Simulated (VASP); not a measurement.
# Li5Os: density of states with PBE

Li5Os:

```xyz
6
Lattice="4.7298 0.0000 0.0000 -2.3649 4.0962 0.0000 0.0000 0.0000 4.2528" Properties=species:S:1:pos:R:3 pbc="T T T"
Li   -1.1825    2.0481    2.1264
Li    0.0000    2.7308    0.0000
Li    2.3649    1.3654    0.0000
Li    2.3649    0.0000    2.1264
Li    1.1825    2.0481    2.1264
Os    0.0000    0.0000    0.0000
```

The cell was built by a generator and needn't be a form met in nature.

```json
{
  "Program": "VASP 6.6.1",
  "Task": "density of states",
  "Functional": "PBE",
  "Potentials or basis": "VASP PAW PBE potentials, release 64 (Li_sv, Os)",
  "Cutoff": "520 eV",
  "k mesh": "9 × 9 × 10",
  "Occupations": "gaussian, width 0.1 eV",
  "Spin": "no spin polarisation",
  "Dipole correction": "no",
  "k mesh for the DOS": "14 × 14 × 15",
  "Occupations for the DOS": "tetrahedron",
  "Further INCAR settings": "ALGO = Normal; EDIFF = 1e-06"
}
```

The valence electrons inside the program's atomic spheres are Li 2.12, 2.14; Os 6.71.

Levels at points of the mesh, in eV from the Fermi level:
```tsv
k point	band 9	band 10	band 11	band 12	band 13	band 14
(0.00, 0.00, 0.00)	-1.04	-0.22	-0.22	0.33	1.00	1.93
(0.50, 0.00, 0.00)	-1.08	-0.60	-0.38	-0.35	0.62	2.09
```

States per cell in windows of 0.5 eV (zero at the Fermi level; states under -8 eV left out):
| from (eV) | total | Os6_d | Os6_s | Os6_p | Li4_p | Li1_p | Li5_p |
| --- | --- | --- | --- | --- | --- | --- | --- |
| -8.0 | 0.00 | 0.00 | 0.00 | 0.00 | 0.00 | 0.00 | 0.00 |
| -7.5 | 0.00 | 0.00 | 0.00 | 0.00 | 0.00 | 0.00 | 0.00 |
| -7.0 | 0.00 | 0.00 | 0.00 | 0.00 | 0.00 | 0.00 | 0.00 |
| -6.5 | 0.00 | 0.00 | 0.00 | 0.00 | 0.00 | 0.00 | 0.00 |
| -6.0 | 0.00 | 0.00 | 0.00 | 0.00 | 0.00 | 0.00 | 0.00 |
| -5.5 | 0.00 | 0.00 | 0.00 | 0.00 | 0.00 | 0.00 | 0.00 |
| -5.0 | 0.08 | 0.00 | 0.02 | 0.00 | 0.00 | 0.00 | 0.00 |
| -4.5 | 0.37 | 0.00 | 0.08 | 0.00 | 0.00 | 0.00 | 0.00 |
| -4.0 | 0.64 | 0.01 | 0.15 | 0.00 | 0.00 | 0.00 | 0.00 |
| -3.5 | 0.54 | 0.01 | 0.13 | 0.00 | 0.00 | 0.00 | 0.00 |
| -3.0 | 0.32 | 0.02 | 0.08 | 0.00 | 0.00 | 0.00 | 0.00 |
| -2.5 | 0.61 | 0.16 | 0.02 | 0.01 | 0.00 | 0.00 | 0.00 |
| -2.0 | 1.59 | 0.47 | 0.01 | 0.04 | 0.01 | 0.01 | 0.01 |
| -1.5 | 3.48 | 1.90 | 0.02 | 0.04 | 0.02 | 0.02 | 0.02 |
| -1.0 | 3.87 | 2.34 | 0.02 | 0.06 | 0.02 | 0.02 | 0.02 |
| -0.5 | 1.87 | 1.24 | 0.02 | 0.04 | 0.01 | 0.01 | 0.01 |
| 0.0 | 1.23 | 0.68 | 0.04 | 0.04 | 0.01 | 0.01 | 0.01 |
| 0.5 | 1.71 | 0.44 | 0.03 | 0.07 | 0.04 | 0.04 | 0.04 |
| 1.0 | 1.45 | 0.28 | 0.02 | 0.08 | 0.04 | 0.04 | 0.04 |
| 1.5 | 1.14 | 0.17 | 0.01 | 0.09 | 0.03 | 0.03 | 0.03 |
| 2.0 | 0.81 | 0.13 | 0.01 | 0.07 | 0.02 | 0.02 | 0.02 |
| 2.5 | 0.47 | 0.07 | 0.00 | 0.04 | 0.01 | 0.01 | 0.01 |
| 3.0 | 0.24 | 0.03 | 0.00 | 0.02 | 0.01 | 0.01 | 0.01 |
| 3.5 | 0.06 | 0.01 | 0.00 | 0.01 | 0.00 | 0.00 | 0.00 |
| 4.0 | 0.02 | 0.00 | 0.00 | 0.00 | 0.00 | 0.00 | 0.00 |
| 4.5 | 0.00 | 0.00 | 0.00 | 0.00 | 0.00 | 0.00 | 0.00 |
| 5.0 | 0.00 | 0.00 | 0.00 | 0.00 | 0.00 | 0.00 | 0.00 |
| 5.5 | 0.00 | 0.00 | 0.00 | 0.00 | 0.00 | 0.00 | 0.00 |
| 6.0 | 0.00 | 0.00 | 0.00 | 0.00 | 0.00 | 0.00 | 0.00 |
| 6.5 | 0.00 | 0.00 | 0.00 | 0.00 | 0.00 | 0.00 | 0.00 |

Wall time 2.6 min on 1 thread of AMD EPYC 9R45 (Zen 5), with other jobs on the host, peak memory 0.33 GiB.

 Spin-orbit coupling is left out, which matters for the levels of Os.
